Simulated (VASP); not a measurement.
Method: PBE0 hybrid, VASP's PBE PAW potentials (set 64) (plane waves; VASP 6.6.1).

A VASP calculation is set up with these files.

**POSCAR**
```
SiSe2
1.0
 -3.4153010000   4.8327250000   3.0029730000
  3.4153010000  -4.8327250000   3.0029730000
  3.4153010000   4.8327250000  -3.0029730000
Si Se
2 4
Direct
  0.7500000000   0.7500000000   0.0000000000
  0.2500000000   0.2500000000   0.0000000000
  0.3736400000   0.6892700000   0.0629100000
  0.6263600000   0.3107300000   0.9370900000
  0.1263600000   0.1892700000   0.3156300000
  0.8736400000   0.8107300000   0.6843700000
```

### INCAR
```
GGA = PE   ! PBE
AEXX = 0.25
LMAXMIX = 4   ! l cut-off of mixed one-centre charges
SIGMA = 0.05   ! width (eV)
ENCUT = 300   ! plane-wave cut-off (eV)
NELM = 100   ! most electronic steps
HFRCUT = -1
ISIF = 2   ! forces and stress, cell fixed
ALGO = Normal   ! blocked Davidson
LCHARG = .FALSE.
SYSTEM = SiSe2
PRECFOCK = Fast
ISMEAR = -1   ! Fermi-Dirac
LWAVE = .FALSE.
ISYM = 3
PREC = Accurate
LHFCALC = .TRUE.
LASPH = .TRUE.   ! aspherical one-centre terms
EDIFF = 1E-6
LREAL = .FALSE.   ! projection in real space or not
```

File KPOINTS:
```
Automatic mesh
0
Gamma
1 1 1
0 0 0
```

POTCAR, in this order: Si Se (PBE.64 set). Program: vasp_std.

Output of the run:

**OSZICAR**
```
       N       E                     dE             d eps       ncg     rms          rms(c)
DAV:   1    -0.242820113646E+04   -0.24282E+04   -0.88946E+03    40   0.804E+02
DAV:   2    -0.258719507726E+04   -0.15899E+03   -0.15424E+03    60   0.176E+02
DAV:   3    -0.259975651862E+04   -0.12561E+02   -0.12496E+02    48   0.598E+01
DAV:   4    -0.260000797022E+04   -0.25145E+00   -0.25060E+00    56   0.916E+00
DAV:   5    -0.375919499001E+02    0.25624E+04   -0.10875E+01    44   0.194E+01    0.121E+01
DAV:   6    -0.370818942860E+02    0.51006E+00   -0.15588E+00    48   0.597E+00    0.820E+00
DAV:   7    -0.370089120654E+02    0.72982E-01   -0.36102E-01    48   0.288E+00    0.485E+00
DAV:   8    -0.369858823360E+02    0.23030E-01   -0.43374E-02    48   0.116E+00    0.278E+00
DAV:   9    -0.369750397475E+02    0.10843E-01   -0.11868E-02    44   0.624E-01    0.155E+00
DAV:  10    -0.369724361717E+02    0.26036E-02   -0.53243E-03    48   0.377E-01    0.845E-01
DAV:  11    -0.369719044882E+02    0.53168E-03   -0.10712E-03    44   0.178E-01    0.466E-01
DAV:  12    -0.369717726030E+02    0.13189E-03   -0.23657E-04    48   0.101E-01    0.256E-01
DAV:  13    -0.369717795010E+02   -0.68980E-05   -0.11393E-04    44   0.700E-02    0.138E-01
DAV:  14    -0.369718114192E+02   -0.31918E-04   -0.42191E-05    48   0.424E-02    0.747E-02
DAV:  15    -0.369718351388E+02   -0.23720E-04   -0.15583E-05    44   0.260E-02    0.415E-02
DAV:  16    -0.369718496839E+02   -0.14545E-04   -0.72481E-06    48   0.177E-02    0.238E-02
DAV:  17    -0.369718579171E+02   -0.82332E-05   -0.31202E-06    36   0.117E-02    0.143E-02
DAV:  18    -0.369718622910E+02   -0.43739E-05   -0.13944E-06    32   0.838E-03    0.927E-03
DAV:  19    -0.369718645247E+02   -0.22337E-05   -0.65519E-07    28   0.579E-03    0.613E-03
DAV:  20    -0.369718656402E+02   -0.11155E-05   -0.29096E-07    32   0.389E-03    0.426E-03
DAV:  21    -0.369718661802E+02   -0.54000E-06   -0.12650E-07    28   0.255E-03
   1 F= -.36971866E+02 E0= -.36971866E+02  d E =-.270511E-10
```

OUTCAR:
```
------------------------ aborting loop because EDIFF is reached ----------------------------------------
  FORCE on cell =-STRESS in cart. coord.  units (eV):
  Direction    XX          YY          ZZ          XY          YZ          ZX
  --------------------------------------------------------------------------------------
  Total       -4.8228119     -7.2491081     -7.0349646      0.0000000      0.0000000      0.0000000
  in kB      -38.9743087    -58.5817947    -56.8512491      0.0000000      0.0000000      0.0000000
  external PRESSURE =     -51.4691175 kB  Pullay stress =       0.0000000 kB
  volume of cell :      198.26
      direct lattice vectors                 reciprocal lattice vectors
    -3.415301000  4.832725000  3.002973000     0.000000000  0.103461298  0.166501664
     3.415301000 -4.832725000  3.002973000     0.146399981  0.000000000  0.166501664
     3.415301000  4.832725000 -3.002973000     0.146399981  0.103461298  0.000000000
  FREE ENERGIE OF THE ION-ELECTRON SYSTEM (eV)
  ---------------------------------------------------
  free  energy   TOTEN  =       -36.9718661802 eV

  energy  without entropy=      -36.9718661801  energy(sigma->0) =      -36.97186618

  exchange ACFDT corr.  =         0.00000000  see jH, gK, PRB 81, 115126
```
(Selected blocks of OUTCAR.)

OUTCAR:
```
 val. band max:       -0.8349678050   @ k =   0.0000   0.0000   0.0000

 cond. band min:       4.1745482538   @ k =   0.0000   0.0000   0.0000


 Fermi energy:         0.4343955094

 k-point     1 :       0.0000    0.0000    0.0000
  band No.  band energies     occupation
      1     -15.6171      2.00000
      2     -13.9781      2.00000
      3     -13.5698      2.00000
      4     -13.3559      2.00000
      5      -8.4745      2.00000
      6      -6.9699      2.00000
      7      -5.3925      2.00000
      8      -4.2271      2.00000
      9      -4.2048      2.00000
     10      -3.4094      2.00000
     11      -3.2789      2.00000
     12      -1.8340      2.00000
     13      -1.7712      2.00000
     14      -1.1769      2.00000
     15      -0.9623      2.00000
     16      -0.8350      2.00000
     17       4.1745      0.00000
     18       4.6053      0.00000
     19       4.6242      0.00000
     20       6.3412      0.00000
```

The structure comes from a computed database's SiSe2 entry; how it stands against other phases isn't given here. The cell was not relaxed at this level. The k-mesh is coarse (spacing up to 1.39 per Å, 2π included), so the numbers may not be converged in it. The run is one of a series of settings (KPOINTS 1×1×1 Γ-centred mesh against the base run), some of them coarse on purpose.
